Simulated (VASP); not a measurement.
## A VASP 6.6.1 single-point calculation on HfO$_{2}$

INCAR

```
LREAL = .FALSE.
LASPH = .TRUE.
LCHARG = .FALSE.
GGA = PE
NSW = 0
SIGMA = 1
ISIF = 2
NELM = 91
EDIFF = 1E-7
PREC = Accurate
IBRION = -1
ISMEAR = 0
NBANDS = 18
ENCUT = 520
LWAVE = .FALSE.
```

KPOINTS

```
KPOINTS created by Atomic Simulation Environment
0
Gamma
8 8 8
0 0 0
```

POSCAR

```
Hf O
 1.0000000000000000
    -0.0725544609000000    2.5072115047999999    2.5072115047999999
     2.5072115047999999   -0.0725544609000000    2.5072115047999999
     2.5072115047999999    2.5072115047999999   -0.0725544609000000
 Hf  O
   1   2
Cartesian
  0.0000000000000000 -0.0000000000000000 -0.0000000000000000
  1.2464801957765341  1.2464801957765341  1.2464801957765341
  3.6953883529234655  3.6953883529234655  3.6953883529234655
```

The recommended PBE PAW datasets give the neutral cell 22 valence electrons.

Command

```
mpirun -np 1 vasp_std
```

OSZICAR

```
N       E                     dE             d eps       ncg     rms          rms(c)
DAV:   1     0.899306839059E+02    0.89931E+02   -0.12613E+04  2340   0.121E+03
DAV:   2    -0.319352132625E+02   -0.12187E+03   -0.11815E+03  2992   0.287E+02
DAV:   3    -0.359952827605E+02   -0.40601E+01   -0.40451E+01  2742   0.463E+01
DAV:   4    -0.360178893744E+02   -0.22607E-01   -0.22602E-01  2852   0.387E+00
DAV:   5    -0.360180292964E+02   -0.13992E-03   -0.13992E-03  2688   0.286E-01    0.471E+01
DAV:   6    -0.303669559298E+02    0.56511E+01   -0.20333E+01  2382   0.323E+01    0.411E+01
DAV:   7    -0.302690973392E+02    0.97859E-01   -0.67512E-01  2668   0.675E+00    0.289E+01
DAV:   8    -0.302537073290E+02    0.15390E-01   -0.30787E-01  2544   0.505E+00    0.989E+00
DAV:   9    -0.302299657309E+02    0.23742E-01   -0.70116E-02  2436   0.225E+00    0.269E+00
DAV:  10    -0.302302044632E+02   -0.23873E-03   -0.33120E-03  2636   0.440E-01    0.184E-01
DAV:  11    -0.302302452164E+02   -0.40753E-04   -0.17595E-04  2754   0.113E-01    0.209E-01
DAV:  12    -0.302302586860E+02   -0.13470E-04   -0.36550E-05  2622   0.404E-02    0.886E-03
DAV:  13    -0.302302596165E+02   -0.93059E-06   -0.13946E-06  2804   0.879E-03    0.214E-03
DAV:  14    -0.302302598503E+02   -0.23380E-06   -0.19403E-07  2502   0.293E-03    0.361E-03
DAV:  15    -0.302302598114E+02    0.38975E-07   -0.71419E-09  1702   0.572E-04
   1 F= -.30230260E+02 E0= -.30228933E+02  d E =-.265332E-02
```

From OUTCAR

```
k-points           NKPTS =     65   k-points in BZ     NKDIM =     65   number of bands    NBANDS=     18

   NELECT =      22.0000    total number of electrons

   dimension x,y,z NGX =    28 NGY =   28 NGZ =   28
   dimension x,y,z NGXF=    56 NGYF=   56 NGZF=   56

  energy-cutoff  :      520.00
  volume of cell :       32.89
      direct lattice vectors                 reciprocal lattice vectors
    -0.072554461  2.507211505  2.507211505    -0.190970504  0.196661557  0.196661557
     2.507211505 -0.072554461  2.507211505     0.196661557 -0.190970504  0.196661557
     2.507211505  2.507211505 -0.072554461     0.196661557  0.196661557 -0.190970504

 k-points in reciprocal lattice and weights: KPOINTS created by Atomic Simulation Env
   0.00000000  0.00000000  0.00000000       0.002
   0.12500000  0.00000000  0.00000000       0.012
   0.25000000  0.00000000  0.00000000       0.012
   0.37500000  0.00000000 -0.00000000       0.012
   0.50000000  0.00000000  0.00000000       0.006
   0.12500000  0.12500000  0.00000000       0.012
   0.25000000  0.12500000  0.00000000       0.023
   0.37500000  0.12500000  0.00000000       0.023
   ...

 E-fermi :   6.0603

 k-point     1 :       0.0000    0.0000    0.0000
  band No.  band energies     occupation
      1     -25.5362      2.00000
      2     -25.5362      2.00000
      3     -25.5242      2.00000
      4     -14.4783      2.00000
      5     -11.4907      2.00000
      6      -1.1359      2.00000
      7      -1.1359      2.00000
      8      -0.9828      2.00000
      9       3.5331      1.99965
     10       3.6228      1.99943
     11       3.6228      1.99943
     12       8.0584      0.00472
     13       8.0584      0.00472
     14       9.9554      0.00000
     15      14.3799      0.00000
     16      14.3799      0.00000
     17      14.6712      0.00000
     18      17.6531      0.00000

 k-point     2 :       0.1250    0.0000    0.0000
  band No.  band energies     occupation
      1     -25.5976      2.00000
      2     -25.5419      2.00000
      3     -25.5328      2.00000
      4     -14.2809      2.00000
      5     -11.6506      2.00000
      6      -0.9859      2.00000
      7      -0.8693      2.00000
      8      -0.7095      2.00000
      9       3.1484      1.99996
     10       3.3029      1.99990
     11       3.3370      1.99988
     12       8.3062      0.00149
     13       8.3514      0.00119
     14      10.5667      0.00000
     15      13.6965      0.00000
     16      14.0961      0.00000
     17      14.3874      0.00000
     18      17.5470      0.00000

 k-point     3 :       0.2500    0.0000    0.0000
  band No.  band energies     occupation
      1     -25.7443      2.00000
      2     -25.5555      2.00000
      3     -25.5495      2.00000
      4     -13.8081      2.00000
      5     -11.9821      2.00000
      6      -0.6051      2.00000
      7      -0.5208      2.00000
      8       0.2262      2.00000
      9       2.2521      2.00000
     10       2.7886      2.00000
     11       2.8421      1.99999
     12       8.6511      0.00025
     13       8.8242      0.00009
     14      11.2145      0.00000
     15      13.1520      0.00000
     16      13.6043      0.00000
     17      13.9373      0.00000
     18      16.6955      0.00000

 ...

  Total       -0.3674954     -0.3674954     -0.3674954      0.4000846      0.4000846      0.4000846
  in kB      -17.9023759    -17.9023759    -17.9023759     19.4899460     19.4899460     19.4899460
  external PRESSURE =     -17.9023759 kB  Pullay stress =       0.0000000 kB

 POSITION                                       TOTAL-FORCE (eV/Angst)
 -----------------------------------------------------------------------------------
      0.00000      0.00000      0.00000         0.000000      0.000000      0.000000
      1.24648      1.24648      1.24648         0.005206      0.005206      0.005206
      3.69539      3.69539      3.69539        -0.005206     -0.005206     -0.005206
 -----------------------------------------------------------------------------------
    total drift:                               -0.000000     -0.000000     -0.000000

  FREE ENERGIE OF THE ION-ELECTRON SYSTEM (eV)
  ---------------------------------------------------
  free  energy   TOTEN  =       -30.2302598114 eV

  energy  without entropy=      -30.2276064911  energy(sigma->0) =      -30.22893315
```

It converged. Results: gap between bands v and c on the k mesh 3.79 eV; least direct gap on the k mesh 3.79 eV; pressure -1.8 GPa. Band v is the last that the valence electrons fill when counted band by band, and c is the next.

One setting is odd (smearing far too wide), but here it hardly changes the result.

On sound settings PBE gives a gap of 3.79 eV on its mesh and a pressure of -1.8 GPa for the intended cell. This run's energy (σ→0) differs from it by 0 meV an atom.

The run took about 33 s on one core of a shared host (Intel Xeon Platinum 8488C) and held 0.18 GiB at most.
